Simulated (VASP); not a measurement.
```
CELL_PARAMETERS angstrom
      0.00000     2.17407     2.24131
      2.24131     0.00000     2.24131
      2.24131     2.17407     0.00000
ATOMIC_POSITIONS crystal
  Nb 0.00000 0.00000 0.00000
  C  0.50000 0.50000 0.50000
```

Level of theory: PBE GGA, VASP's PBE PAW potentials (set 64) (plane waves; VASP). Settings: 600 eV cut-off, 14×14×14 Γ-centred mesh, first-order Methfessel-Paxton smearing of 0.10 eV, potentials Nb_sv C.

Q: What does the run give for the energy per atom (σ→0), pressure, band gap (on the k-mesh) with the smallest direct gap where there is one?

A: 
```yaml
band gap (on the k-mesh): none (metal, semimetal or under 0.01 eV)
energy per atom (σ→0): -10.250 eV/atom
pressure: 10.28 GPa
```

Total energies compare only between runs with the same potentials, cut-off and functional.

The compound is NbC in the rock salt structure. This cell was strained or had an atom moved on purpose. The electron count is odd and the run is not spin-polarised, which forces a metal. VASP warned that the highest band is occupied, so more bands are needed.
